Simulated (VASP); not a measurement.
# Bi2TeS2 (P1) in VASP: single point with r2SCAN

Aim: the single point of Bi2TeS2 with r2SCAN.

Everything below comes from runs of VASP 6.6.1. Logs are shortened: lines on timing, memory, paths and dates and some standing lists are left out, and cuts for length are marked.

## 1. The crystal as given

The typed cell holds 5 atoms: a = 4.287 Å, b = 4.142 Å, c = 9.821 Å, α = 74.73°, β = 105.06°, γ = 119.71°.

The cell was built by a generator and needn't be a form met in nature.

## 2. Single point, r2SCAN

Input file POSCAR:

```
Bi2TeS2
1.0
    4.2859052100      0.0539172500     -0.0975503400
   -2.0962589800      3.5707335900      0.1085337100
   -2.3538864000      1.3324885000      9.4415940600
Bi S Te
2 2 1
Direct
    0.4310620000      0.6185820000      0.1880060000
    0.6204400000      0.3827920000      0.8244860000
    0.1911930000      0.7776620000      0.6333840000
    0.7688550000      0.2219710000      0.3646440000
    0.9746970000      0.0174350000      0.0131000000
```

Input file INCAR.step1:

```
PREC     = Accurate       # precision mode
ENCUT    = 520            # plane-wave cutoff, eV
ISMEAR   = -1             # smearing method
SIGMA    = 0.1            # smearing width, eV
LREAL    = F              # projectors in reciprocal space
LASPH    = T              # aspherical terms in the spheres
NELM     = 100            # most SCF steps
NBANDS   = 32             # bands
GGA      = PE             # functional
ALGO     = Normal         # electronic algorithm
EDIFF    = 1E-4           # SCF threshold, eV
LWAVE    = T              # write WAVECAR
LCHARG   = F              # write CHGCAR
```

Input file INCAR.step2:

```
PREC     = Accurate       # precision mode
ENCUT    = 520            # plane-wave cutoff, eV
EDIFF    = 1E-6           # SCF threshold, eV
ISMEAR   = -1             # smearing method
SIGMA    = 0.1            # smearing width, eV
LREAL    = F              # projectors in reciprocal space
LASPH    = T              # aspherical terms in the spheres
NELM     = 100            # most SCF steps
ALGO     = Normal         # electronic algorithm
ISIF     = 2              # what is computed and relaxed
LWAVE    = F              # write WAVECAR
LCHARG   = F              # write CHGCAR
METAGGA  = R2SCAN         # meta-GGA
LMIXTAU  = T            
NBANDS   = 32             # bands
ISTART   = 1
```

Input file KPOINTS:

```
Automatic mesh
0
Gamma
  5 5 2
  0 0 0.5
```

Potentials or basis: VASP PAW PBE potentials, release 64 (Bi_d, S, Te).

Run with:

```console
$ cat potpaw_PBE.64/Bi_d/POTCAR potpaw_PBE.64/S/POTCAR potpaw_PBE.64/Te/POTCAR > POTCAR
$ cp INCAR.step1 INCAR
$ mpirun -np 1 vasp_std > vasp.out
$ cp INCAR.step2 INCAR
$ mpirun -np 1 vasp_std > vasp.out
```

OUTCAR:

```text
PREC = Accurate
   ENCUT = 520
   EDIFF = 1E-6
   ISMEAR = -1
   LREAL = F
   LASPH = T
   NELM = 100
   ISIF = 2
   METAGGA = R2SCAN
   ISTART = 1

 ion  position               nearest neighbor table
   1  0.431  0.619  0.188-   4 2.71   5 2.81   5 2.94   4 2.96   5 3.08   4 3.19
   2  0.620  0.383  0.824-   5 2.71   3 3.00   3 3.03   3 3.05   5 3.13   5 3.23
   3  0.191  0.778  0.633-   2 3.00   2 3.03   2 3.05
   4  0.769  0.222  0.365-   1 2.71   1 2.96   1 3.19
   5  0.975  0.017  0.013-   2 2.71   1 2.81   1 2.94   1 3.08   2 3.13   2 3.23

  LATTYP: Found a triclinic cell.
 ALAT       =     4.2873542667
 B/A-ratio  =     0.9877209311
 C/A-ratio  =     2.2907846769
 COS(alpha) =     0.0053057985
 COS(beta)  =     0.2597549384
 COS(gamma) =     0.5276015760

  Lattice vectors:

 A1 = (  -4.2859052100,  -0.0539172500,   0.0975503400)
 A2 = (  -2.1896462300,  -3.6246508400,  -0.0109833700)
 A3 = (  -2.3538864000,   1.3324885000,   9.4415940600)

Analysis of symmetry for initial positions (statically):
=====================================================================
 Subroutine PRICEL returns:
 Original cell was already a primitive cell.

 Routine SETGRP: Setting up the symmetry group for a
 triclinic supercell.

 Subroutine GETGRP returns: Found  1 space group operations
 (whereof  1 operations were pure point group operations)
 out of a pool of  2 trial point group operations.

The static configuration has the point symmetry C_1 .

Analysis of symmetry for dynamics (positions and initial velocities):
=====================================================================
 Subroutine PRICEL returns:
 Original cell was already a primitive cell.

 Routine SETGRP: Setting up the symmetry group for a
 triclinic supercell.

 Subroutine GETGRP returns: Found  1 space group operations
 (whereof  1 operations were pure point group operations)
 out of a pool of  2 trial point group operations.

The dynamic configuration has the point symmetry C_1 .

 Subroutine INISYM returns: Found  1 space group operations
 (whereof  1 operations are pure point group operations),
 and found     1 'primitive' translations

----------------------------------------------------------------------------------------

                                     Primitive cell

  volume of cell :     144.3786

  direct lattice vectors                    reciprocal lattice vectors
     4.285905210  0.053917250 -0.097550340     0.232505350  0.135314723  0.038869058
    -2.096258980  3.570733590  0.108533710    -0.004426206  0.278685031 -0.040434209
    -2.353886400  1.332488500  9.441594060     0.002453121 -0.001805492  0.106780715

  length of vectors
     4.287354267  4.142006718  9.821405459     0.271808049  0.281637822  0.106824148

  position of ions in fractional coordinates (direct lattice)
     0.431062000  0.618582000  0.188006000
     0.620440000  0.382792000  0.824486000
     0.191193000  0.777662000  0.633384000
     0.768855000  0.221971000  0.364644000
     0.974697000  0.017435000  0.013100000

  ion indices of the primitive-cell ions
   primitive index   ion index
                 1           1
                 2           2
                 3           3
                 4           4
                 5           5

----------------------------------------------------------------------------------------

 KPOINTS: Automatic mesh

Automatic generation of k-mesh.
 Grid dimensions read from file:
 generate k-points for:    5    5    2

 Generating k-lattice:

  Cartesian coordinates                     Fractional coordinates (reciprocal lattice)
     0.046501070  0.027062945  0.007773812     0.200000000 -0.000000000  0.000000000
    -0.000885241  0.055737006 -0.008086842     0.000000000  0.200000000  0.000000000
     0.001226560 -0.000902746  0.053390358     0.000000000  0.000000000  0.500000000

  Length of vectors
     0.054361610  0.056327564  0.053412074

  Shift w.r.t. Gamma in fractional coordinates (k-lattice)
     0.000000000  0.000000000  0.500000000

 Subroutine IBZKPT returns following result:
 ===========================================

 Found     25 irreducible k-points:

 Following reciprocal coordinates:
            Coordinates               Weight
  0.000000 -0.000000  0.250000      2.000000
  0.200000 -0.000000  0.250000      2.000000
  0.400000  0.000000  0.250000      2.000000
 -0.400000  0.000000  0.250000      2.000000
 -0.200000 -0.000000  0.250000      2.000000
 -0.000000  0.200000  0.250000      2.000000
[... 16 lines left out ...]
  0.400000 -0.200000  0.250000      2.000000
 -0.400000 -0.200000  0.250000      2.000000
   k-points           NKPTS =     25   k-points in BZ     NKDIM =     25   number of bands    NBANDS=     32
   number of dos      NEDOS =    301   number of ions     NIONS =      5
   total plane-waves  NPLWV =  81920
   dimension x,y,z NGX =    32 NGY =   32 NGZ =   80
   dimension x,y,z NGXF=    64 NGYF=   64 NGZF=  160
   ions per type =               2   2   1
   NGX,Y,Z   is equivalent  to a cutoff of  12.41, 12.84, 13.54 a.u.
   NGXF,Y,Z  is equivalent  to a cutoff of  24.82, 25.69, 27.08 a.u.
 SYSTEM =  unknown system
   PREC   = accura    normal or accurate (medium, high low for compatibility)
   ISTART =      1    job   : 0-new  1-cont  2-samecut
   ICHARG =      0    charge: 1-file 2-atom 10-const
   ISPIN  =      1    spin polarized calculation?
   LNONCOLLINEAR =      F non collinear calculations
   LSORBIT =      F    spin-orbit coupling
   LASPH  =      T    aspherical Exc in radial PAW
   ENCUT  =  520.0 eV  38.22 Ry    6.18 a.u.   7.97  7.70 18.26*2*pi/ulx,y,z
   NELM   =    100;   NELMIN=  2; NELMDL=  0     # of ELM steps
   EDIFF  = 0.1E-05   stopping-criterion for ELM
   LREAL  =      F    real-space projection
   EDIFFG = 0.1E-04   stopping-criterion for IOM
   NSW    =      0    number of steps for IOM
   IBRION =     -1    ionic relax: 0-MD 1-quasi-New 2-CG
   NFREE  =      0    steps in history (QN), initial steepest desc. (CG)
   ISIF   =      2    stress and relaxation
   ISYM   =      2    0-nonsym 1-usesym 2-fastsym
   POTIM  = 0.5000    time-step for ionic-motion
   TEBEG  =    0.0;   TEEND  =   0.0 temperature during run
   PSTRESS=    0.0 pullay stress
   NELECT =      48.0000    total number of electrons
   NUPDOWN=      -1.0000    fix difference up-down
   EMIN   =  10.00;   EMAX   =-10.00  energy-range for DOS
   EFERMI =   0.00;   METHOD = LEGACY
   ISMEAR =    -1;   SIGMA  =   0.10  broadening in eV -4-tet -1-fermi 0-gaus
   EFERMI_NEDOS =   21; number of points for ismear=-14 and -15
   IALGO  =     38    algorithm
   IMIX   =      4    mixing-type and parameters
     AMIX     =   0.40;   BMIX     =  1.00
     AMIX_MAG =   1.60;   BMIX_MAG =  1.00
  volume/ion in A,a.u.               =      28.88       194.86
  Fermi-wavevector in a.u.,A,eV,Ry     =   1.134108  2.143153 17.499817  1.286200
  Thomas-Fermi vector in A             =   2.270811
   LORBIT       =      0    0 simple, 1 ext, 2 COOP (PROOUT), +10 PAW based schemes
   METAGGA = R2SCAN    functional components
   LHFCALC =     F    Hartree Fock is set to
   AEXX    =    0.0000 exact exchange contribution
   IVDW    =     0    specifies the selected vdW correction
   LEPSILON=     F    determine dielectric tensor
   LRPA    =     F    only Hartree local field effects (RPA)
 non-spin polarized calculation
  energy-cutoff  :      520.00
  volume of cell :      144.38
 maximum number of plane-waves:      3910
   NGX = 15   NGY = 15   NGZ = 37

 number of electron      48.0000002 magnetization

 Free energy of the ion-electron system (eV)
  ---------------------------------------------------
  ext. energy  EPLUGINS =         0.00000000
  ---------------------------------------------------
  free energy    TOTEN  =      -157.67166313 eV

  energy without entropy =     -157.66634351  energy(sigma->0) =     -157.66900332

 E-fermi :   5.4595     XC(G=0):  -9.9308

 val. band max:        5.0417770418   @ k =   0.2000  -0.0000   0.2500
 cond. band min:       5.7341318666   @ k =   0.0000  -0.0000   0.2500
 fundamental gap:      0.6923548248
 Fermi energy:         5.4595457825

 k-point     1 :       0.0000   -0.0000    0.2500
  band No.  band energies     occupation
      1     -18.7018      2.00000
      2     -18.6678      2.00000
      3     -18.6563      2.00000
      4     -18.6214      2.00000
      5     -18.6141      2.00000
      6     -18.6115      2.00000
[... 24 lines left out ...]
     31      11.3835      0.00000
     32      11.6336      0.00000

 k-point     2 :       0.2000   -0.0000    0.2500
  band No.  band energies     occupation
      1     -18.7118      2.00000
      2     -18.6612      2.00000
      3     -18.6554      2.00000
      4     -18.6180      2.00000
      5     -18.6163      2.00000
      6     -18.6110      2.00000
[... 24 lines left out ...]
     31      10.2862      0.00000
     32      12.1107      0.00000

 k-point     3 :       0.4000    0.0000    0.2500
  band No.  band energies     occupation
      1     -18.7275      2.00000
      2     -18.6569      2.00000
      3     -18.6507      2.00000
      4     -18.6214      2.00000
      5     -18.6132      2.00000
      6     -18.6078      2.00000
[... 24 lines left out ...]
     31      10.8671      0.00000
     32      11.9136      0.00000

 k-point     4 :      -0.4000    0.0000    0.2500
  band No.  band energies     occupation
      1     -18.7275      2.00000
      2     -18.6569      2.00000
      3     -18.6507      2.00000
      4     -18.6214      2.00000
      5     -18.6132      2.00000
      6     -18.6078      2.00000
[... 654 lines left out ...]
     31      10.2766      0.00000
     32      11.9905      0.00000

 k-point    23 :       0.4000   -0.2000    0.2500
  band No.  band energies     occupation
      1     -18.7134      2.00000
      2     -18.6669      2.00000
      3     -18.6627      2.00000
      4     -18.6207      2.00000
      5     -18.6101      2.00000
      6     -18.6079      2.00000
[... 24 lines left out ...]
     31      10.9299      0.00000
     32      11.2796      0.00000

 k-point    24 :      -0.4000   -0.2000    0.2500
  band No.  band energies     occupation
      1     -18.7251      2.00000
      2     -18.6608      2.00000
      3     -18.6514      2.00000
      4     -18.6200      2.00000
      5     -18.6117      2.00000
      6     -18.6100      2.00000
[... 24 lines left out ...]
     31      11.0346      0.00000
     32      12.6963      0.00000

 [... further k-points ...]

------------------------ aborting loop because EDIFF is reached ----------------------------------------

  FORCE on cell =-STRESS in cart. coord.  units (eV):
  Direction    XX          YY          ZZ          XY          YZ          ZX
  --------------------------------------------------------------------------------------
  -------------------------------------------------------------------------------------
  Total        4.8540647      2.7475428      3.4648861     -1.8819524     -2.6200490      3.8299150
  in kB       53.8658253     30.4896347     38.4500326    -20.8841302    -29.0748289     42.5007789
  external PRESSURE =      40.9351642 kB  Pullay stress =       0.0000000 kB

 VOLUME and BASIS-vectors are now :
 -----------------------------------------------------------------------------
  energy-cutoff  :      520.00
  volume of cell :      144.38
      direct lattice vectors                 reciprocal lattice vectors
     4.285905210  0.053917250 -0.097550340     0.232505350  0.135314723  0.038869058
    -2.096258980  3.570733590  0.108533710    -0.004426206  0.278685031 -0.040434209
    -2.353886400  1.332488500  9.441594060     0.002453121 -0.001805492  0.106780715

 POSITION                                       TOTAL-FORCE (eV/Angst)
 -----------------------------------------------------------------------------------
      0.10824      2.48255      1.80016        -0.412134     -0.073055      4.260747
     -0.08403      2.49892      7.76548        -1.224421      0.645616     -4.783528
     -2.30166      3.63111      6.04591        -0.535885      0.261398      1.997425
      1.97160      1.31994      3.39191         0.072293     -0.112653     -1.309369
      4.11007      0.13226      0.03050         2.100147     -0.721306     -0.165275
 -----------------------------------------------------------------------------------
    total drift:                                0.000533     -0.000301     -0.000352

  FREE ENERGIE OF THE ION-ELECTRON SYSTEM (eV)
  ---------------------------------------------------
  free  energy   TOTEN  =      -157.6716631259 eV

  energy  without entropy=     -157.6663435135  energy(sigma->0) =     -157.66900332
```

Run time: 3.3 min. Hardware: 1 thread of Intel Xeon Platinum 8559C (Emerald Rapids), shared host; peak memory 0.35 GiB.

Results:

```yaml
Free_energy: -157.6717 eV
Pressure: 4.1 GPa
Largest_force: 4.980 eV/Å
Band_gap_on_the_k_mesh: 0.69 eV, indirect (least direct gap 0.88 eV)
```

Forces on the atoms (eV/Å):
```
Bi  -0.412 -0.073  4.261
Bi  -1.224  0.646 -4.784
S   -0.536  0.261  1.997
S    0.072 -0.113 -1.309
Te   2.100 -0.721 -0.165
```

Stress tensor (GPa, compression positive):
```
 5.39 -2.09  4.25
-2.09  3.05 -2.91
 4.25 -2.91  3.85
```

Levels at points of the mesh, in eV from the valence-band top:
```tsv
k point	band 21	band 22	band 23	band 24	band 25	band 26	band 27	band 28
(0.00, 0.00, 0.25)	-1.02	-0.67	-0.55	-0.19	0.69	1.11	1.69	2.19
```

Caveat: the PAW data sets were made with another functional, which shifts forces and pressure a little; spin-orbit coupling is left out, which as a rule narrows the gap of such compounds by several tenths of an eV. r2SCAN opens gaps a little over a GGA but as a rule still falls short of measured ones.
